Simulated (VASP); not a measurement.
Level of theory: r2SCAN meta-GGA, VASP's PBE PAW potentials (set 64) (plane waves; VASP).

The input files of a VASP run:

**INCAR**
```
! general
SYSTEM   =  C
PREC     =  Accurate
ENCUT    =  620
LREAL    =  .FALSE.
LASPH    =  .TRUE.

! electronic loop
EDIFF    =  1E-6
NELM     =  100
ALGO     =  Normal
LMIXTAU  =  .TRUE.

! smearing
ISMEAR   =  0
SIGMA    =  0.05

! functional
METAGGA  =  R2SCAN

! ions
IBRION   =  2
NSW      =  40
ISIF     =  3
EDIFFG   =  -0.02
PSTRESS  =  200

! output
LWAVE    =  .FALSE.
LCHARG   =  .FALSE.
```

KPOINTS:
```
Automatic mesh
0
Gamma
10 10 4
0 0 0
```

### POSCAR
```
C
1.0
  1.2189059118  -2.1112062736   0.0000000000
  1.2189059118   2.1112062736   0.0000000000
  0.0000000000   0.0000000000   5.9949239100
C
4
Cartesian
  0.0000000000   0.0000000000   1.4987309775
  0.0000000000   0.0000000000   4.4961929325
  1.2189059118   0.7037368320   1.4987309775
  1.2189059118  -0.7037368320   4.4961929325
```

POTCAR, in this order: C (PBE.64 set). Program: vasp_std.

Energy and stress use the plane-wave basis of the starting cell.

Q: What does the run give for the energy per atom (σ→0), volume per atom?

A: 
The energy per atom (σ→0) comes out as -9.859 eV/atom and the volume per atom is 7.18 Å³/atom.

### OSZICAR
```
...
DAV:   4    -0.394359223701E+02   -0.71556E-03   -0.21406E-03  1144   0.517E-01    0.637E-02
DAV:   5    -0.394344512820E+02    0.14711E-02   -0.16066E-03  1124   0.525E-01    0.391E-02
DAV:   6    -0.394360028238E+02   -0.15515E-02   -0.13994E-03  1064   0.461E-01    0.704E-03
DAV:   7    -0.394360456343E+02   -0.42811E-04   -0.33483E-05  1164   0.729E-02    0.255E-03
DAV:   8    -0.394360406662E+02    0.49681E-05   -0.58776E-06  1084   0.341E-02    0.221E-03
DAV:   9    -0.394360488111E+02   -0.81449E-05   -0.89035E-07   696   0.122E-02    0.127E-03
DAV:  10    -0.394360494535E+02   -0.64242E-06   -0.84444E-07   620   0.134E-02
   5 F= -.35848616E+02 E0= -.35848616E+02  d E =-.461901E-01
```

The compound is C in the graphite structure. This run relaxes it under an external pressure of 20 GPa. F and E0 in the last OSZICAR line therefore include the pressure–volume term (an enthalpy), while the energy per atom above leaves it out. Symmetry was kept, so distortions that lower it aren't found.
